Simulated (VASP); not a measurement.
Consider the following.

```xyz
3
Lattice="-0.0314 3.1442 3.1442 3.1128 0.0000 3.1128 3.1442 3.1442 -0.0314" Properties=species:S:1:pos:R:3 pbc="T T T"
Ba     0.0000     0.0000     0.0000
F      1.5564     1.5721     1.5564
F      4.6692     4.7163     4.6692
```

All values below come from PBE GGA, VASP's PBE PAW potentials (set 64) (plane waves; VASP). Run with 600 eV cut-off, 6×6×6 Γ-centred mesh, Gaussian smearing of 0.050 eV, potentials Ba_sv F.

Q: What does the run give for the energy per atom (σ→0)?

A: 
- energy per atom (σ→0) = -5.710 eV/atom

The absolute energy has meaning only against runs of the same code, potentials and settings.

The compound is BaF2 in the fluorite structure. This cell was strained or had an atom moved on purpose.
